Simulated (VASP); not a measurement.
OSZICAR of a VASP run on ZnF₂ (rutile):

File OSZICAR:
```
       N       E                     dE             d eps       ncg     rms          rms(c)
DAV:   1     0.615618431503E+03    0.61562E+03   -0.27772E+04  1520   0.234E+03
DAV:   2     0.539766263192E+02   -0.56164E+03   -0.53838E+03  1652   0.546E+02
DAV:   3    -0.104161379144E+02   -0.64393E+02   -0.64020E+02  1733   0.195E+02
DAV:   4    -0.117710347163E+02   -0.13549E+01   -0.13538E+01  1705   0.304E+01
DAV:   5    -0.117831863715E+02   -0.12152E-01   -0.12151E-01  1747   0.282E+00    0.157E+01
DAV:   6    -0.933705475733E+01    0.24461E+01   -0.72653E+00  2442   0.445E+01    0.995E+00
DAV:   7    -0.945038207932E+01   -0.11333E+00   -0.19994E+00  1516   0.103E+01    0.584E+00
DAV:   8    -0.947923587915E+01   -0.28854E-01   -0.58086E-01  2348   0.173E+01    0.166E+00
DAV:   9    -0.942971419842E+01    0.49522E-01   -0.17346E-01  2560   0.135E+01    0.248E-01
DAV:  10    -0.943395960221E+01   -0.42454E-02   -0.53963E-02  2236   0.286E+00    0.235E-01
DAV:  11    -0.943352440711E+01    0.43520E-03   -0.44722E-03  2286   0.132E+00    0.104E-01
DAV:  12    -0.943365136430E+01   -0.12696E-03   -0.19703E-03  1742   0.411E-01    0.473E-02
DAV:  13    -0.943361298229E+01    0.38382E-04   -0.14704E-04  1975   0.168E-01    0.168E-02
DAV:  14    -0.943361166939E+01    0.13129E-05   -0.21418E-05  1887   0.521E-02    0.867E-03
DAV:  15    -0.943361088624E+01    0.78315E-06   -0.32561E-06  2284   0.298E-02    0.178E-03
DAV:  16    -0.943361095750E+01   -0.71265E-07   -0.10621E-06  1628   0.220E-02    0.690E-04
DAV:  17    -0.943361096113E+01   -0.36252E-08   -0.68227E-08   947   0.397E-03
   1 F= -.94336110E+01 E0= -.94336110E+01  d E =-.943361E+01
       N       E                     dE             d eps       ncg     rms          rms(c)
DAV:   1    -0.943891322546E+01   -0.53023E-02   -0.85390E-01  1488   0.713E+00    0.598E-01
DAV:   2    -0.943834745883E+01    0.56577E-03   -0.33877E-02  1796   0.170E+00    0.346E-01
DAV:   3    -0.943639005080E+01    0.19574E-02   -0.13688E-03  2295   0.536E-01    0.792E-02
DAV:   4    -0.943635115234E+01    0.38898E-04   -0.56750E-04  1714   0.201E-01    0.214E-02
DAV:   5    -0.943635431835E+01   -0.31660E-05   -0.57195E-05  1656   0.820E-02    0.727E-03
DAV:   6    -0.943635391183E+01    0.40652E-06   -0.64055E-06  1740   0.344E-02    0.324E-03
DAV:   7    -0.943635410556E+01   -0.19373E-06   -0.39087E-07  1661   0.890E-03    0.126E-03
DAV:   8    -0.943635417752E+01   -0.71956E-07   -0.10859E-07  1155   0.288E-03
   2 F= -.94363542E+01 E0= -.94363542E+01  d E =-.274322E-02
       N       E                     dE             d eps       ncg     rms          rms(c)
DAV:   1    -0.943926573848E+01   -0.29116E-02   -0.72102E-01  1488   0.655E+00    0.549E-01
DAV:   2    -0.943879410044E+01    0.47164E-03   -0.28558E-02  1796   0.156E+00    0.318E-01
DAV:   3    -0.943714621174E+01    0.16479E-02   -0.11596E-03  2295   0.493E-01    0.726E-02
DAV:   4    -0.943711321000E+01    0.33002E-04   -0.47356E-04  1699   0.185E-01    0.196E-02
DAV:   5    -0.943711607714E+01   -0.28671E-05   -0.48565E-05  1628   0.761E-02    0.667E-03
DAV:   6    -0.943711565680E+01    0.42034E-06   -0.59355E-06  1747   0.352E-02    0.307E-03
DAV:   7    -0.943711581472E+01   -0.15792E-06   -0.38045E-07  1620   0.953E-03    0.114E-03
DAV:   8    -0.943711587470E+01   -0.59983E-07   -0.10042E-07  1168   0.290E-03
   3 F= -.94371159E+01 E0= -.94371159E+01  d E =-.350491E-02
       N       E                     dE             d eps       ncg     rms          rms(c)
DAV:   1    -0.943712330316E+01   -0.74884E-05   -0.17272E-03  1502   0.321E-01    0.268E-02
DAV:   2    -0.943712229045E+01    0.10127E-05   -0.68623E-05  1789   0.770E-02    0.155E-02
DAV:   3    -0.943711840491E+01    0.38855E-05   -0.27574E-06  2284   0.245E-02    0.362E-03
DAV:   4    -0.943711831627E+01    0.88637E-07   -0.11187E-06  1756   0.920E-03    0.953E-04
DAV:   5    -0.943711831839E+01   -0.21246E-08   -0.98213E-08   873   0.422E-03
   4 F= -.94371183E+01 E0= -.94371183E+01  d E =-.350736E-02
       N       E                     dE             d eps       ncg     rms          rms(c)
DAV:   1    -0.943752726980E+01   -0.40895E-03   -0.52697E-02  1488   0.178E+00    0.147E-01
DAV:   2    -0.943742049040E+01    0.10678E-03   -0.14275E-03  1762   0.375E-01    0.873E-02
DAV:   3    -0.943730070337E+01    0.11979E-03   -0.70758E-05  2204   0.119E-01    0.152E-02
DAV:   4    -0.943729911458E+01    0.15888E-05   -0.18384E-05  1636   0.367E-02    0.450E-03
DAV:   5    -0.943729930641E+01   -0.19183E-06   -0.88685E-07  1692   0.175E-02    0.164E-03
DAV:   6    -0.943729934896E+01   -0.42550E-07   -0.18321E-07  1155   0.693E-03
   5 F= -.94372993E+01 E0= -.94372993E+01  d E =-.181031E-03
       N       E                     dE             d eps       ncg     rms          rms(c)
DAV:   1    -0.943811982162E+01   -0.82052E-03   -0.15613E-01  1488   0.307E+00    0.252E-01
DAV:   2    -0.943780354918E+01    0.31627E-03   -0.42326E-03  1754   0.645E-01    0.150E-01
DAV:   3    -0.943744883792E+01    0.35471E-03   -0.21025E-04  2236   0.204E-01    0.262E-02
DAV:   4    -0.943744405762E+01    0.47803E-05   -0.53854E-05  1644   0.634E-02    0.771E-03
DAV:   5    -0.943744464876E+01   -0.59114E-06   -0.26368E-06  1737   0.271E-02    0.275E-03
DAV:   6    -0.943744476428E+01   -0.11552E-06   -0.50603E-07  1621   0.113E-02    0.668E-04
DAV:   7    -0.943744478716E+01   -0.22877E-07   -0.50038E-08   898   0.237E-03
   6 F= -.94374448E+01 E0= -.94374448E+01  d E =-.326469E-03
```

**Question.** Which electronic solver shows in the log?

**Answer.** It is blocked Davidson (ALGO = Normal, or the opening steps of other solvers). The INCAR had ALGO = Normal.

**Question.** Can the final energy be trusted as converged?

**Answer.** The run converged. It stopped with EDIFF = 1E-7, NELM = 100, NSW = 30 and EDIFFG = -0.01 after 6 ionic steps (vdW-DF-cx, plane waves, VASP's PBE PAW potentials (set 64)).

The compound is ZnF2 in the rutile structure. This cell is one point of a volume scan, at 0.94 of the reference volume. Symmetry was kept, so distortions that lower it aren't found.
